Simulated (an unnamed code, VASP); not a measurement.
# Cross-check of Mg2Ir between VASP and the unnamed code, part 2 of 2

Aim: how closely do two programs agree when they are given the same cell, functional and k mesh? The cell is generated by rule, not measured, and may not be a known phase. The cell is taken from a series of runs on this material, whose earlier steps may have relaxed, scaled, displaced or heated it; both programs get it as it stands.

VASP 6.6.1 and the unnamed code.

So far: Set-up; the unnamed code: relaxation of cell and atoms, PBEsol; VASP: relaxation of cell and atoms, PBEsol; Comparison.

### Step 5. VASP: zone-centre phonons, PBEsol

Level of this step: PBEsol; plane waves and PAW (Mg, Ir); invented cell (VASP).

Second derivatives magnify differences that forces hide, and they need a tight electronic threshold.

Input file INCAR:

```
SYSTEM = Mg2Ir
PREC = Accurate
ENCUT = 600
EDIFF = 1E-08
NELM = 120
ISMEAR = 1
SIGMA = 0.15
LREAL = .FALSE.
ALGO = Normal
GGA = PS
NBANDS = 12
LASPH = .TRUE.
LORBIT = 11
LWAVE = .FALSE.
LCHARG = .FALSE.
ISIF = 2
IBRION = 8
GGA_COMPAT = .FALSE.
KPAR = 2
```

Input file POSCAR:

```
Mg2Ir
1.0
    0.0000000000      3.0772568441      3.0772568441
    3.0772568441      0.0000000000      3.0772568441
    3.0772568441      3.0772568441      0.0000000000
Mg Ir
2 1
Direct
    0.7500000000      0.7500000000      0.7500000000
    0.2500000000      0.2500000000      0.2500000000
    0.0000000000      0.0000000000      0.0000000000
```

Input file KPOINTS:

```
Automatic mesh
0
Gamma
10 10 10
0 0 0
```

PAW data sets: Mg and Ir (PBE family, release 64).

On the command line:

```sh
> mpirun -np 2 vasp_std
```

Numbers of over 12 decimals in the logs are rounded to 6 here.

The program printed:

```text
[banner, memory and clock lines left out]
running    2 mpi-ranks, on    1 nodes
[...]
[... a notice as in an earlier step ...]

 LDA part: xc-table for (Slater+PW92), standard interpolation
 POSCAR, INCAR and KPOINTS ok, starting setup
[...]
entering main loop
       N       E                     dE             d eps       ncg     rms          rms(c)
DAV:   1     0.614660135042E+02    0.61466E+02   -0.52370E+03  1128   0.966E+02
DAV:   2    -0.932803582148E+01   -0.70794E+02   -0.60755E+02  1128   0.197E+02
DAV:   3    -0.133719688402E+02   -0.40439E+01   -0.39175E+01  1424   0.485E+01
DAV:   4    -0.134245811902E+02   -0.52612E-01   -0.52582E-01  1380   0.588E+00
[...]
DAV:  11    -0.132859297730E+02    0.25569E-06   -0.26127E-06  1472   0.150E-02    0.144E-03
DAV:  12    -0.132859297772E+02   -0.41348E-08   -0.14722E-07  1372   0.444E-03    0.491E-04
DAV:  13    -0.132859297822E+02   -0.50585E-08   -0.13798E-08   888   0.998E-04
   1 F= -.13285930E+02 E0= -.13285359E+02  d E =-.171179E-02
[...]
RMM:   6    -0.255680809026E-02    0.77977E-06   -0.52278E-08  6924   0.126E-03    0.338E-04
RMM:   7    -0.255634606960E-02    0.46202E-06   -0.19357E-08  6865   0.483E-04    0.902E-05
RMM:   8    -0.255634381526E-02    0.22543E-08   -0.58817E-09  6962   0.109E-04    0.371E-05
 first order change of Fermi-energy  -0.49726E-04
 force on displaced ion       1 direction 1 :  -5.689  -0.000  -0.000
 Linear response progress:
  Degree of freedom:   2/  2
       N       E                     dE             d eps       ncg     rms          rms(c)
RMM:   1    -0.202777072783E+00   -0.20278E+00   -0.14937E-01  4274   0.276E+00
RMM:   2    -0.203897371648E+00   -0.11203E-02   -0.18005E-03  3709   0.356E-01    0.987E-02
RMM:   3    -0.204398014622E+00   -0.50064E-03   -0.21877E-04  3851   0.896E-02    0.532E-02
RMM:   4    -0.204907274525E+00   -0.50926E-03   -0.51832E-05  4010   0.479E-02    0.137E-02
[...]
RMM:  12    -0.204962513447E+00   -0.18212E-07   -0.30557E-10  4113   0.197E-05    0.113E-06
RMM:  13    -0.204962526330E+00   -0.12882E-07   -0.25285E-10  3994   0.173E-05    0.460E-07
RMM:  14    -0.204962522830E+00    0.34997E-08   -0.33331E-10  2740   0.159E-05    0.700E-08
 first order change of Fermi-energy   0.65029E-03
 force on displaced ion       3 direction 1 :  -7.059   0.000   0.000
 Linear response finished
```

Parts of OUTCAR (step 5):

```text
  Total        0.0304405      0.0304405      0.0304405      0.0000000      0.0000000      0.0000000
  in kB        0.8368371      0.8368371      0.8368371      0.0000000      0.0000000      0.0000000
  external PRESSURE =       0.8368371 kB  Pullay stress =       0.0000000 kB

 POSITION                                       TOTAL-FORCE (eV/Angst)
 -----------------------------------------------------------------------------------
      4.61589      4.61589      4.61589         0.000000      0.000000      0.000000
      1.53863      1.53863      1.53863        -0.000000     -0.000000     -0.000000
      0.00000      0.00000      0.00000        -0.000000     -0.000000     -0.000000
 -----------------------------------------------------------------------------------
    total drift:                               -0.000000      0.000000     -0.000000

[... 1 part as in an earlier step ...]

[... 1 further part left out ...]
```

### Step 6. The unnamed code: zone-centre phonons, PBEsol

The same cell, functional, mesh and smearing now go to the unnamed code, which takes its cutoff from its data sets.

The cell is taken from a series of runs on this material, whose earlier steps may have relaxed, scaled, displaced or heated it; both programs get it as it stands.

Input file input.yaml:

```yaml
crystal:
  lattice:
    - [0.0, 3.0772568441, 3.0772568441]
    - [3.0772568441, 0.0, 3.0772568441]
    - [3.0772568441, 3.0772568441, 0.0]
  atoms:
    - { symbol: Mg, position: [0.75, 0.75, 0.75] }
    - { symbol: Mg, position: [0.25, 0.25, 0.25] }
    - { symbol: Ir, position: [0.0, 0.0, 0.0] }
kpoints:
  mp_grid: { grid: [10, 10, 10] }
hamiltonian:
  xc: pbesol
scf:
  occupations: { method: methfessel_paxton, width: 0.15 }
output:
  eigenvalues: true
phonons:
  method: dfpt
```

On the command line:

```sh
> dft run input.yaml --threads 8 --pin off --max-ram 14336MiB --backend cpu --events-out ev --progress --plain --runs-dir out
```

The program printed:

```text
zone centre: on kpoints.mp_grid the ground state, and the responses unless they are solved on pairs of k-points, stand on 102 of the mesh's 1000 k-points, reduced under 8 symmetry operations, with k and −k counted as one. Each operation leaves every solved displacement unchanged or reverses it
[...]
Crystal: 3 atoms, lattice volume = 58.280 Å³
[...]
k mesh reduced under 8 symmetry operations, with k and −k counted as one. Each operation leaves every solved displacement unchanged or reverses it
  ASR residual: 5.095e-5 → 0.000e0 eV/Å²; symmetrization residual: 5.215e-6 eV/Å²
  ASR residual per site (eV/Å²): 2.50e-5 2.50e-5 5.09e-5
  Γ frequencies (cm⁻¹): 0.00 0.00 0.00 221.35 221.35 221.35 294.50 294.50 294.50
  non-analytic LO–TO correction: not included (Born effective charges unavailable; polar crystals: no LO–TO splitting at Γ)
[key lines of the parts left out:]
SCF converged after 8 iterations
Free energy (F): -15623.106985 eV
Fermi energy:    9.138097 eV
```

The job ended after 4.8 s (8 threads of Arm Neoverse V2, shared host; peak memory 0.66 GiB).

### Step 7. Side by side

What differs besides the data sets and the points named for the pairs above, as far as they apply: the data sets hold 37 valence electrons in the unnamed code (on its default PAW (the set named soft_2) files) and 13 in VASP. Total energies have different zeros and are not compared.

The two programs side by side:

```csv
quantity,unnamed code,VASP,difference
optical mode 1 to 3 (cm⁻¹),221.3,222.5,-0.50 %
optical mode 4 to 6 (cm⁻¹),294.5,296.3,-0.61 %
```

Modes are paired by rising frequency, not by their patterns, so a pair may set unlike modes beside each other; they are those without the splitting of longitudinal modes.

### Step 8. Results

```
difference in volume (relaxation of cell and atoms, PBEsol)                                                          : -0.077 %
r.m.s. difference of the optical zone-centre modes, each program's sorted by frequency (zone-centre phonons, PBEsol) : 1.5 cm⁻¹
difference in optical mode 4 to 6 (zone-centre phonons, PBEsol)                                                      : -0.6 %
```

What this shows: The difference in volume is -0.077 % (relaxation of cell and atoms, PBEsol), within the 1.2 % picked in this series as the mark of a large difference, as far as the stopping tolerances let one tell. The data sets hold unlike numbers of valence electrons (37 in the unnamed code and 13 in VASP), so part of the differences may come from the potentials. Among the rows given in per cent, the largest difference of the zone-centre phonons, PBEsol pair is in optical mode 4 to 6, -0.6 %. 1 further pair of this series is not shown here. Such differences can come from data sets, numerical settings and the points named under the comparisons, not from the functional's error against experiment.

[Lines on the potential files, build, host, timing and source positions are cut from VASP's logs without a mark.]

[Logs are printed without paths, hosts, clocks, repeated set-up lines and the standing remarks that a program may print on its own settings, such as how far it seeks lower states.]

[Hosts, paths, dates, database ids (printed as entryN), source tags and the programs' standing remarks are cut or masked in the printed files.]

[VASP runs that did not converge can be left out without a line of their own.]
